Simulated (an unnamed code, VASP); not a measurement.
**One calculation of BeB, two programs**

```xyz
2
Lattice="2.4021 0.0000 0.0000 0.0000 2.4021 0.0000 0.0000 0.0000 2.4021" Properties=species:S:1:pos:R:3 pbc="T T T"
Be    0.0000    0.0000    0.0000
B     1.2010    1.2010    1.2010
```

Change from the starting cell: species swapped into the MnNi type (Pm-3m, No. 221).

Alike in both runs: functional PBE; k mesh 6 × 6 × 6; occupations gaussian, width 0.1 eV; no spin polarisation.

The unnamed code relaxed the structure, and its values are those at the end. VASP's run is a single point on that final structure, the one shown.

|  | VASP | unnamed code |
| --- | --- | --- |
| version | VASP 6.6.1 | unnamed code |
| potentials or method | VASP PAW PBE potentials, release 64 (Be, B) | scalar-relativistic, plane waves, PAW |
| plane-wave cutoff (eV) | 520 | 420 |
| valence electrons in the cell | 5 | 5 |

The unnamed code gave:

```
gap on the k mesh at the Fermi level (eV) : none
pressure (GPa)                            : 0.0
```

Q: Estimate VASP's values.

A: gap on the k mesh at the Fermi level (eV): none; pressure (GPa): 0.1.

A gap of «none» marks a metal or a gap that the smearing closes. The functional is the same, so the differences come from potentials, cutoffs and numerics.

Caveats: the k mesh is coarse (spacing up to 0.44 Å⁻¹), so the values aren't converged.

How long it took:

- unnamed code: 3.9 s of wall time on 1 thread of an Intel Xeon Platinum 8488C (Sapphire Rapids), started by `dft run input.yaml --threads 1 --pin off --max-ram 2048MiB --backend cpu --events-out ev --progress --plain --runs-dir out`.

Each time is that of a single run on a host shared with other jobs, which can slow it. The unnamed code's time covers its whole relaxation, of 7 steps. The unnamed code was a development build. These times show the scale of the cost.
